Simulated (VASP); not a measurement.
Level of theory: LDA (Ceperley-Alder, Perdew-Zunger), VASP's LDA PAW potentials (set 64) (plane waves; VASP).

VASP input:

**INCAR**
```
CSHIFT = 0.1
SYSTEM = K2S
SIGMA = 0.01   # width (eV)
LWAVE = .False.
LOPTICS = .True.
ALGO = Normal   # blocked Davidson
PREC = Accurate
LCHARG = .False.
LREAL = .False.   # projection in real space or not
EDIFF = 1E-7   # SCF stop (eV)
LASPH = .True.   # aspherical one-centre terms
ISMEAR = 0
NBANDS = 48
NEDOS = 1001   # DOS grid
NELM = 100
ENCUT = 400   # plane-wave cut-off (eV)
```

File KPOINTS:
```
Automatic mesh
0
Gamma
7 7 7
0 0 0
```

### POSCAR
```
K2S
1
    0.0000000000     3.6022813587     3.6022813587
    3.6022813587     0.0000000000     3.6022813587
    3.6022813587     3.6022813587     0.0000000000
K S
2 1
Direct
  0.2500000000   0.2500000000   0.2500000000
  0.7500000000   0.7500000000   0.7500000000
  0.0000000000   0.0000000000   0.0000000000
```

POTCAR, in this order: K_sv S (LDA.64 set). Program: vasp_std.

Output

### OUTCAR
```
 ion  position               nearest neighbor table
   1  0.250  0.250  0.250-   3 3.12   3 3.12   3 3.12   3 3.12   2 3.60   2 3.60   2 3.60   2 3.60
                             2 3.60   2 3.60
   2  0.750  0.750  0.750-   3 3.12   3 3.12   3 3.12   3 3.12   1 3.60   1 3.60   1 3.60   1 3.60
                             1 3.60   1 3.60
   3  0.000  0.000  0.000-   2 3.12   2 3.12   2 3.12   1 3.12   2 3.12   1 3.12   1 3.12   1 3.12
  LATTYP: Found a face centered cubic cell.
 ALAT       =     7.2045627174
 Subroutine PRICEL returns:
 Original cell was already a primitive cell.
 Subroutine GETGRP returns: Found 48 space group operations
The static configuration has the point symmetry O_h .
The dynamic configuration has the point symmetry O_h .
 Subroutine INISYM returns: Found 48 space group operations
 Subroutine IBZKPT returns following result:
 Found     20 irreducible k-points:

 Following reciprocal coordinates:
            Coordinates               Weight
  0.000000  0.000000  0.000000      1.000000
  0.142857  0.000000  0.000000      8.000000
  0.285714  0.000000  0.000000      8.000000
  0.428571  0.000000  0.000000      8.000000
  0.142857  0.142857  0.000000      6.000000
  0.285714  0.142857  0.000000     24.000000
  0.428571  0.142857  0.000000     24.000000
 -0.428571  0.142857  0.000000     24.000000
 -0.285714  0.142857  0.000000     24.000000
 -0.142857  0.142857  0.000000     12.000000
  0.285714  0.285714  0.000000      6.000000
  0.428571  0.285714  0.000000     24.000000
 -0.428571  0.285714  0.000000     24.000000
 -0.285714  0.285714  0.000000     12.000000
  0.428571  0.428571  0.000000      6.000000
 -0.428571  0.428571  0.000000     12.000000
  0.428571  0.285714  0.142857     24.000000
 -0.428571  0.285714  0.142857     48.000000
 -0.428571  0.428571  0.142857     24.000000
 -0.285714  0.428571  0.142857     24.000000
   k-points           NKPTS =     20   k-points in BZ     NKDIM =     20   number of bands    NBANDS=     48
...
```

OSZICAR:
```
       N       E                     dE             d eps       ncg     rms          rms(c)
DAV:   1     0.183729349652E+03    0.18373E+03   -0.75944E+03  1920   0.354E+02
DAV:   2    -0.105796074200E+01   -0.18479E+03   -0.16973E+03  2272   0.152E+02
DAV:   3    -0.116772786170E+02   -0.10619E+02   -0.10475E+02  3336   0.289E+01
DAV:   4    -0.117965741980E+02   -0.11930E+00   -0.11922E+00  2520   0.259E+00
DAV:   5    -0.117983252730E+02   -0.17511E-02   -0.17510E-02  2696   0.266E-01    0.600E+00
DAV:   6    -0.105301437766E+02    0.12682E+01   -0.15697E+00  2472   0.305E+00    0.629E+00
DAV:   7    -0.104302869502E+02    0.99857E-01   -0.30885E-01  2472   0.110E+00    0.373E+00
DAV:   8    -0.104087027263E+02    0.21584E-01   -0.40749E-02  2456   0.504E-01    0.404E-01
DAV:   9    -0.104059442495E+02    0.27585E-02   -0.10215E-02  2696   0.185E-01    0.400E-01
DAV:  10    -0.104068200296E+02   -0.87578E-03   -0.75973E-04  2216   0.746E-02    0.570E-02
DAV:  11    -0.104069257586E+02   -0.10573E-03   -0.19612E-04  2280   0.353E-02    0.506E-02
DAV:  12    -0.104069400001E+02   -0.14242E-04   -0.14449E-05  2424   0.126E-02    0.362E-02
DAV:  13    -0.104069392698E+02    0.73028E-06   -0.14468E-06  2424   0.486E-03    0.701E-03
DAV:  14    -0.104069393846E+02   -0.11476E-06   -0.13342E-07  2264   0.117E-03    0.713E-04
DAV:  15    -0.104069393871E+02   -0.25159E-08   -0.66376E-09  1832   0.306E-04
   1 F= -.10406939E+02 E0= -.10406939E+02  d E =-.701198E-18
 imaginary and real dielectric function
```

OUTCAR:
```
------------------------ aborting loop because EDIFF is reached ----------------------------------------
  FORCE on cell =-STRESS in cart. coord.  units (eV):
  Direction    XX          YY          ZZ          XY          YZ          ZX
  --------------------------------------------------------------------------------------
  Total       -0.0254804     -0.0254804     -0.0254804      0.0000000      0.0000000     -0.0000000
  in kB       -0.4366704     -0.4366704     -0.4366704      0.0000000      0.0000000     -0.0000000
  external PRESSURE =      -0.4366704 kB  Pullay stress =       0.0000000 kB
  volume of cell :       93.49
      direct lattice vectors                 reciprocal lattice vectors
     0.000000000  3.602281359  3.602281359    -0.138800929  0.138800929  0.138800929
     3.602281359  0.000000000  3.602281359     0.138800929 -0.138800929  0.138800929
     3.602281359  3.602281359  0.000000000     0.138800929  0.138800929 -0.138800929
  FREE ENERGIE OF THE ION-ELECTRON SYSTEM (eV)
  ---------------------------------------------------
  free  energy   TOTEN  =       -10.4069393871 eV

  energy  without entropy=      -10.4069393871  energy(sigma->0) =      -10.40693939

 plasma frequency squared (from intraband transitions) (eV^2)
  --------------------------------------------------------------------------------------
       0.000       0.000       0.000
       0.000       0.000      -0.000
       0.000      -0.000       0.000

 plasma frequency squared (from interband transitions, int dw w eps(2)(w)) (eV^2)
  --------------------------------------------------------------------------------------
     272.621       0.000      -0.000      -0.000      -0.000       0.000
      -0.000       0.000     272.621       0.000      -0.000      -0.000
      -0.000      -0.000      -0.000       0.000     272.621       0.000
```
(Selected blocks of OUTCAR.)

The dielectric response may not be converged in the k-mesh; for small gaps it tends to come out too large.

The compound is K2S in the antifluorite structure. It was relaxed first, which changed the volume by -8 %.
